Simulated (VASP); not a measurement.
Computed with PBEsol GGA, VASP's PBE PAW potentials (set 64) (plane waves; VASP 6.6.1).

VASP ran on this input.

**POSCAR**
```
Ge(100) slab
1
    4.0088985087    -0.0000000000    -0.0000000000
   -0.0000000000     4.0088985087     0.0000000000
    0.0000000000     0.0000000000    26.3692035250
Ge
8
Direct
  0.2500000000   0.5000000000   0.3118730000
  0.2500000000   0.0000000000   0.3656240000
  0.7500000000   0.0000000000   0.4193740000
  0.7500000000   0.5000000000   0.4731250000
  0.2500000000   0.5000000000   0.5268750000
  0.2500000000   0.0000000000   0.5806260000
  0.7500000000   0.0000000000   0.6343760000
  0.7500000000   0.5000000000   0.6881270000
```

### KPOINTS
```
Automatic
0
Gamma
  7 7 1
0 0 0
```

INCAR:
```
SYSTEM = Ge(100) slab
PREC = Normal; ENCUT = 400; LREAL = F
LASPH = T
EDIFF = 1E-5; NELM = 100; NELMIN = 4
ALGO = Normal; LMAXMIX = 4
ISMEAR = 1; SIGMA = 0.1
GGA = PS
IBRION = 2; NSW = 50; ISIF = 2
EDIFFG = -0.03
LWAVE = T; LCHARG = F
DIPOL = 0.5 0.5 0.5
LDIPOL = T; IDIPOL = 3
```

POTCAR, in this order: Ge_d (PBE.64 set). Program: vasp_std.

Output of the run:

File OSZICAR:
```
...
DAV:   9    -0.362415591064E+02   -0.17037E-02   -0.53248E-02  2704   0.339E+00    0.244E-01
DAV:  10    -0.362418119083E+02   -0.25280E-03   -0.11496E-02  2677   0.320E+00    0.992E-02
DAV:  11    -0.362422343665E+02   -0.42246E-03   -0.55952E-03  2504   0.170E+00    0.465E-02
DAV:  12    -0.362426078796E+02   -0.37351E-03   -0.37187E-03  3176   0.433E-01    0.359E-02
DAV:  13    -0.362426466384E+02   -0.38759E-04   -0.16820E-04  2413   0.183E-01    0.142E-02
DAV:  14    -0.362427140238E+02   -0.67385E-04   -0.11991E-04  2349   0.131E-01    0.946E-03
DAV:  15    -0.362428578765E+02   -0.14385E-03   -0.53149E-05  1877   0.159E-01    0.717E-03
DAV:  16    -0.362429405206E+02   -0.82644E-04   -0.13903E-05  1618   0.587E-02    0.383E-03
DAV:  17    -0.362430047584E+02   -0.64238E-04   -0.12809E-05  1577   0.304E-02    0.199E-03
DAV:  18    -0.362430162896E+02   -0.11531E-04   -0.41817E-06  1576   0.203E-02    0.152E-03
DAV:  19    -0.362430356875E+02   -0.19398E-04   -0.18324E-06  1527   0.374E-02    0.102E-03
DAV:  20    -0.362430428170E+02   -0.71294E-05   -0.23835E-06  1540   0.223E-02
   1 F= -.36243043E+02 E0= -.36242340E+02  d E =-.362430E+02
       N       E                     dE             d eps       ncg     rms          rms(c)
DAV:   1    -0.362455473777E+02   -0.25117E-02   -0.15775E+00  2479   0.518E+00    0.988E-02
DAV:   2    -0.362480160728E+02   -0.24687E-02   -0.26291E-02  2706   0.121E+00    0.462E-02
DAV:   3    -0.362484892971E+02   -0.47322E-03   -0.56352E-03  2551   0.115E+00    0.332E-02
DAV:   4    -0.362485367397E+02   -0.47443E-04   -0.76521E-04  2544   0.493E-01    0.181E-02
DAV:   5    -0.362486108975E+02   -0.74158E-04   -0.73131E-04  2652   0.137E-01    0.111E-02
DAV:   6    -0.362486149764E+02   -0.40789E-05   -0.38457E-05  1703   0.590E-02
   2 F= -.36248615E+02 E0= -.36248350E+02  d E =-.557216E-02
       N       E                     dE             d eps       ncg     rms          rms(c)
DAV:   1    -0.362485880707E+02    0.22827E-04   -0.86403E-01  2484   0.381E+00    0.724E-02
DAV:   2    -0.362499641053E+02   -0.13760E-02   -0.14729E-02  2845   0.842E-01    0.317E-02
DAV:   3    -0.362501925022E+02   -0.22840E-03   -0.26724E-03  2515   0.728E-01    0.241E-02
DAV:   4    -0.362502086805E+02   -0.16178E-04   -0.30405E-04  2061   0.326E-01    0.139E-02
DAV:   5    -0.362502359379E+02   -0.27257E-04   -0.28004E-04  2392   0.991E-02    0.700E-03
DAV:   6    -0.362502409003E+02   -0.49625E-05   -0.49324E-05  1573   0.604E-02
   3 F= -.36250241E+02 E0= -.36249993E+02  d E =-.719808E-02
       N       E                     dE             d eps       ncg     rms          rms(c)
DAV:   1    -0.362502050062E+02    0.30932E-04   -0.57948E-02  2484   0.985E-01    0.189E-02
DAV:   2    -0.362503096987E+02   -0.10469E-03   -0.11062E-03  2989   0.182E-01    0.791E-03
DAV:   3    -0.362503167104E+02   -0.70117E-05   -0.84607E-05  1900   0.106E-01    0.577E-03
DAV:   4    -0.362503167910E+02   -0.80592E-07   -0.63797E-06  1168   0.781E-02
   4 F= -.36250317E+02 E0= -.36250036E+02  d E =-.727397E-02
       N       E                     dE             d eps       ncg     rms          rms(c)
DAV:   1    -0.362502984166E+02    0.18294E-04   -0.50231E-03  2476   0.293E-01    0.643E-03
DAV:   2    -0.362503064174E+02   -0.80008E-05   -0.87766E-05  2268   0.106E-01    0.280E-03
DAV:   3    -0.362503085504E+02   -0.21330E-05   -0.21798E-05  1466   0.620E-02    0.181E-03
DAV:   4    -0.362503091001E+02   -0.54968E-06   -0.53328E-06  1156   0.359E-02
   5 F= -.36250309E+02 E0= -.36250039E+02  d E =-.726628E-02
       N       E                     dE             d eps       ncg     rms          rms(c)
DAV:   1    -0.362506444286E+02   -0.33588E-03   -0.30819E-01  2490   0.247E+00    0.391E-02
DAV:   2    -0.362512180156E+02   -0.57359E-03   -0.58884E-03  2913   0.436E-01    0.186E-02
DAV:   3    -0.362512290054E+02   -0.10990E-04   -0.16392E-04  2492   0.162E-01    0.981E-03
DAV:   4    -0.362512306099E+02   -0.16044E-05   -0.26374E-05  1558   0.133E-01
   6 F= -.36251231E+02 E0= -.36250963E+02  d E =-.921510E-03
       N       E                     dE             d eps       ncg     rms          rms(c)
DAV:   1    -0.362513484387E+02   -0.11943E-03   -0.18015E-02  2509   0.602E-01    0.889E-03
DAV:   2    -0.362513899208E+02   -0.41482E-04   -0.42408E-04  2982   0.121E-01    0.561E-03
DAV:   3    -0.362513908337E+02   -0.91285E-06   -0.13826E-05  1447   0.603E-02    0.328E-03
DAV:   4    -0.362513911095E+02   -0.27575E-06   -0.28736E-06  1138   0.309E-02
   7 F= -.36251391E+02 E0= -.36251124E+02  d E =-.108201E-02
       N       E                     dE             d eps       ncg     rms          rms(c)
DAV:   1    -0.362515015516E+02   -0.11072E-03   -0.70036E-02  2503   0.118E+00    0.179E-02
DAV:   2    -0.362516325198E+02   -0.13097E-03   -0.13420E-03  2929   0.210E-01    0.911E-03
DAV:   3    -0.362516349444E+02   -0.24246E-05   -0.35801E-05  1809   0.806E-02    0.497E-03
DAV:   4    -0.362516353927E+02   -0.44832E-06   -0.62791E-06  1156   0.646E-02
   8 F= -.36251635E+02 E0= -.36251370E+02  d E =-.132629E-02
       N       E                     dE             d eps       ncg     rms          rms(c)
DAV:   1    -0.362513069447E+02    0.32800E-03   -0.27969E-01  2484   0.235E+00    0.363E-02
DAV:   2    -0.362518293994E+02   -0.52245E-03   -0.53623E-03  2926   0.414E-01    0.180E-02
DAV:   3    -0.362518388686E+02   -0.94692E-05   -0.14362E-04  2436   0.150E-01    0.981E-03
DAV:   4    -0.362518404168E+02   -0.15482E-05   -0.24144E-05  1553   0.117E-01
   9 F= -.36251840E+02 E0= -.36251582E+02  d E =-.153132E-02
       N       E                     dE             d eps       ncg     rms          rms(c)
DAV:   1    -0.362516366456E+02    0.20222E-03   -0.72570E-02  2475   0.120E+00    0.203E-02
DAV:   2    -0.362517785048E+02   -0.14186E-03   -0.14524E-03  2873   0.214E-01    0.832E-03
DAV:   3    -0.362517822925E+02   -0.37877E-05   -0.41952E-05  2029   0.646E-02    0.450E-03
DAV:   4    -0.362517829724E+02   -0.67991E-06   -0.53225E-06  1156   0.694E-02
  10 F= -.36251783E+02 E0= -.36251520E+02  d E =-.147387E-02
       N       E                     dE             d eps       ncg     rms          rms(c)
DAV:   1    -0.362517871519E+02   -0.48594E-05   -0.21964E-02  2475   0.656E-01    0.108E-02
DAV:   2    -0.362518275428E+02   -0.40391E-04   -0.41663E-04  2841   0.121E-01    0.493E-03
DAV:   3    -0.362518282837E+02   -0.74094E-06   -0.11195E-05  1156   0.508E-02    0.249E-03
DAV:   4    -0.362518283795E+02   -0.95821E-07   -0.24231E-06  1135   0.422E-02
  11 F= -.36251828E+02 E0= -.36251567E+02  d E =-.151928E-02
       N       E                     dE             d eps       ncg     rms          rms(c)
DAV:   1    -0.362519359677E+02   -0.10768E-03   -0.30774E-01  2459   0.260E+00    0.346E-02
DAV:   2    -0.362524574966E+02   -0.52153E-03   -0.53814E-03  2883   0.409E-01    0.162E-02
DAV:   3    -0.362524679534E+02   -0.10457E-04   -0.12625E-04  2980   0.851E-02    0.107E-02
DAV:   4    -0.362524696214E+02   -0.16680E-05   -0.10042E-05  1181   0.714E-02
  12 F= -.36252470E+02 E0= -.36252176E+02  d E =-.641242E-03
       N       E                     dE             d eps       ncg     rms          rms(c)
DAV:   1    -0.362489277121E+02    0.35402E-02   -0.27701E+00  2459   0.782E+00    0.105E-01
DAV:   2    -0.362536941947E+02   -0.47665E-02   -0.48969E-02  2886   0.126E+00    0.495E-02
DAV:   3    -0.362537748179E+02   -0.80623E-04   -0.11037E-03  2852   0.324E-01    0.312E-02
DAV:   4    -0.362537911278E+02   -0.16310E-04   -0.18498E-04  2413   0.264E-01    0.128E-02
DAV:   5    -0.362537954307E+02   -0.43029E-05   -0.60092E-05  1900   0.203E-01
  13 F= -.36253795E+02 E0= -.36253392E+02  d E =-.196705E-02
```

### OUTCAR
```
------------------------ aborting loop because EDIFF is reached ----------------------------------------
  FORCE on cell =-STRESS in cart. coord.  units (eV):
  Direction    XX          YY          ZZ          XY          YZ          ZX
  --------------------------------------------------------------------------------------
  Total       -2.6901880     -1.1147879     -0.0764638      0.0000000      0.0000000      0.0000000
  in kB      -10.1705883     -4.2145935     -0.2890810      0.0000000      0.0000000      0.0000000
  external PRESSURE =      -4.8914209 kB  Pullay stress =       0.0000000 kB
  volume of cell :      423.79
      direct lattice vectors                 reciprocal lattice vectors
     4.008898509  0.000000000  0.000000000     0.249445078  0.000000000  0.000000000
     0.000000000  4.008898509  0.000000000     0.000000000  0.249445078  0.000000000
     0.000000000  0.000000000 26.369203525     0.000000000  0.000000000  0.037923026
 POSITION                                       TOTAL-FORCE (eV/Angst)
 -----------------------------------------------------------------------------------
      1.00222      2.00445      8.17735         0.000000     -0.000000      0.014404
      1.00222      0.00000      9.63176         0.000000      0.000000     -0.000599
      3.00667      0.00000     11.05044         0.000000      0.000000      0.002587
      3.00667      2.00445     12.47899        -0.000000      0.000000     -0.016051
      1.00222      2.00445     13.89022         0.000000      0.000000      0.016051
      1.00222      0.00000     15.31877         0.000000      0.000000     -0.002587
      3.00667      0.00000     16.73744        -0.000000      0.000000      0.000599
      3.00667      2.00445     18.19186        -0.000000      0.000000     -0.014404
 -----------------------------------------------------------------------------------
    total drift:                               -0.000000      0.000000     -0.000000
  FREE ENERGIE OF THE ION-ELECTRON SYSTEM (eV)
  ---------------------------------------------------
  free  energy   TOTEN  =       -36.2537954307 eV

  energy  without entropy=      -36.2525836670  energy(sigma->0) =      -36.25339151

 reached required accuracy - stopping structural energy minimisation
```
(Selected blocks of OUTCAR.)

### CONTCAR
```
Ge(100) slab
   1.00000000000000
     4.0088985086999998    0.0000000000000000    0.0000000000000000
     0.0000000000000000    4.0088985086999998    0.0000000000000000
     0.0000000000000000    0.0000000000000000   26.3692035249999996
  Ge
     8
Direct
     0.2500000000000000    0.5000000000000000    0.3101097923056334
     0.2500000000000000    0.0000000000000000    0.3652656474593469
     0.7500000000000000    0.0000000000000000    0.4190659826000123
     0.7500000000000000    0.5000000000000000    0.4732410104743410
     0.2500000000000000    0.5000000000000000    0.5267589895256594
     0.2500000000000000    0.0000000000000000    0.5809340173999875
     0.7500000000000000    0.0000000000000000    0.6347343525406531
     0.7500000000000000    0.5000000000000000    0.6898902076943666
```

### OUTCAR
```
 val. band max:       -1.0894898448   @ k =   0.2857   0.1429   0.0000

 cond. band min:      -1.0790034317   @ k =   0.0000   0.2857   0.0000


 Fermi energy:        -1.0847078444

 k-point     1 :       0.0000    0.0000    0.0000
  band No.  band energies     occupation
      1     -25.4773      2.00000
      2     -25.4677      2.00000
      3     -25.4609      2.00000
      4     -25.4353      2.00000
      5     -25.4226      2.00000
      6     -25.3814      2.00000
      7     -25.3707      2.00000
      8     -25.3681      2.00000
      9     -25.3657      2.00000
     10     -25.3594      2.00000
     11     -25.3219      2.00000
     12     -25.2858      2.00000
     13     -25.2784      2.00000
     14     -25.2577      2.00000
     15     -25.2070      2.00000
     16     -25.2061      2.00000
     17     -25.2047      2.00000
     18     -25.1985      2.00000
     19     -25.1726      2.00000
     20     -25.1714      2.00000
     21     -25.1399      2.00000
     22     -25.1394      2.00000
     23     -25.1142      2.00000
     24     -25.1138      2.00000
     25     -25.0910      2.00000
     26     -25.0909      2.00000
     27     -25.0770      2.00000
     28     -25.0769      2.00000
     29     -25.0321      2.00000
     30     -25.0319      2.00000
     31     -24.9302      2.00000
     32     -24.9298      2.00000
     33     -24.9272      2.00000
     34     -24.9271      2.00000
     35     -24.8918      2.00000
     36     -24.8917      2.00000
     37     -24.8814      2.00000
     38     -24.8814      2.00000
     39     -24.8303      2.00000
     40     -24.8301      2.00000
     41     -13.1101      2.00000
     42     -12.3384      2.00000
     43     -11.2944      2.00000
     44      -9.9415      2.00000
     45      -8.3313      2.00000
     46      -6.4376      2.00000
     47      -4.4223      2.00000
     48      -3.4086      2.00000
     49      -3.4061      2.00000
     50      -2.6415      2.00000
     51      -2.6075      2.00000
...
```

The cell is a thin slab with vacuum, built from Ge (diamond): (100) face. Its 1×1 surface cell leaves no room for the dimers that form on real Ge(100), so this is the relaxed but unreconstructed surface, run without spin polarisation. Its metallic levels belong to that ideal surface, not to the reconstructed one.
